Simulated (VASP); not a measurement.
NbAgAs2: single point with PBE

The system is NbAgAs2.

```
Nb Ag As
1.0
     3.39275    0.00000    0.00000
     0.00000    3.39275    0.00000
     0.00000    0.00000    6.23030
Nb Ag As
1 1 2
Direct
  0.00000 0.00000 0.50000
  0.00000 0.00000 0.00000
  0.50000 0.50000 0.27887
  0.50000 0.50000 0.72113
```

The cell was built by a generator and needn't be a form met in nature.

The cell isn't the ideal one: species swapped into the Mg2AgPd type (P4/mmm, No. 123).

```json
{
  "Program": "VASP 6.6.1",
  "Task": "single point",
  "Functional": "PBE",
  "Potentials or basis": "VASP PAW PBE potentials, release 64 (Nb_sv, Ag, As)",
  "Cutoff": "520 eV",
  "k mesh": "14 × 14 × 8",
  "Occupations": "gaussian, width 0.1 eV",
  "Spin": "no spin polarisation",
  "Dipole correction": "no",
  "Further INCAR settings": "ALGO = Fast; EDIFF = 1e-06; NBANDS = 25"
}
```

The pressure is 0.0 GPa, the largest force is 0.007 eV/Å and the band gap on the k mesh is none (metal or under the smearing width).

Forces in eV/Å, atoms in the order of the input:
```
Nb   0.000  0.000  0.000
Ag   0.000  0.000  0.000
As   0.000  0.000 -0.007
As   0.000  0.000  0.007
```

Levels at points of the mesh, in eV from the Fermi level:
```csv
k point,band 15,band 16,band 17,band 18,band 19,band 20
"(0.00, 0.00, 0.00)",-0.68,-0.19,-0.19,1.30,1.50,1.85
"(0.50, 0.00, 0.00)",-2.08,-1.69,0.53,0.92,2.10,2.62
"(0.50, 0.50, 0.00)",-2.66,-1.76,-0.37,2.91,2.91,2.94
"(0.00, 0.00, 0.50)",-1.35,-1.35,0.64,0.64,1.29,1.53
"(0.50, 0.00, 0.50)",-1.94,-1.13,-0.99,0.73,2.27,2.68
"(0.50, 0.50, 0.50)",-2.22,-2.22,-0.48,1.34,1.90,2.03
```

Wall time 6.9 min on 1 thread of Intel(R) Xeon(R) Platinum 8488C (Sapphire Rapids), on a shared host, peak memory 0.45 GiB.
